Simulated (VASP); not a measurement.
OSZICAR of a VASP run on Mg2Ge (antifluorite):

### OSZICAR
```
       N       E                     dE             d eps       ncg     rms          rms(c)
DAV:   1     0.762178541226E+02    0.76218E+02   -0.91507E+03   431   0.230E+03
DAV:   2     0.173218140484E+01   -0.74486E+02   -0.71676E+02   431   0.406E+02
DAV:   3    -0.778814926753E+01   -0.95203E+01   -0.93690E+01   516   0.981E+01
DAV:   4    -0.806302150360E+01   -0.27487E+00   -0.27478E+00   466   0.174E+01
DAV:   5    -0.806917894645E+01   -0.61574E-02   -0.61572E-02   549   0.283E+00    0.334E+00
DAV:   6    -0.769002057117E+01    0.37916E+00   -0.54496E-01   506   0.424E+00    0.179E+00
DAV:   7    -0.761480178091E+01    0.75219E-01   -0.29645E-01   506   0.388E+00    0.562E-01
DAV:   8    -0.761804967174E+01   -0.32479E-02   -0.19662E-02   516   0.240E+00    0.134E-01
DAV:   9    -0.761820149248E+01   -0.15182E-03   -0.15320E-03   496   0.717E-01    0.293E-02
DAV:  10    -0.761826168671E+01   -0.60194E-04   -0.12731E-04   466   0.972E-02    0.134E-02
DAV:  11    -0.761827655968E+01   -0.14873E-04   -0.36904E-05   456   0.647E-02    0.407E-03
DAV:  12    -0.761827704848E+01   -0.48881E-06   -0.33541E-06   526   0.209E-02    0.155E-03
DAV:  13    -0.761827677046E+01    0.27802E-06   -0.61539E-07   456   0.558E-03    0.537E-04
DAV:  14    -0.761827669466E+01    0.75803E-07   -0.21941E-08   303   0.165E-03
   1 F= -.76182767E+01 E0= -.76182568E+01  d E =-.397681E-04
```

Problem. Which electronic solver shows in the log?

Solution. It is blocked Davidson (ALGO = Normal, or the opening steps of other solvers). The INCAR had ALGO = Normal.

Problem. Can the final energy be trusted as converged?

Solution. The run converged. It stopped with EDIFF = 1E-7, NELM = 100 (RPBE GGA, plane waves, VASP's PBE PAW potentials (set 64)).

The compound is Mg2Ge in the antifluorite structure. This cell is one point of a volume scan, at 0.97 of the reference volume.
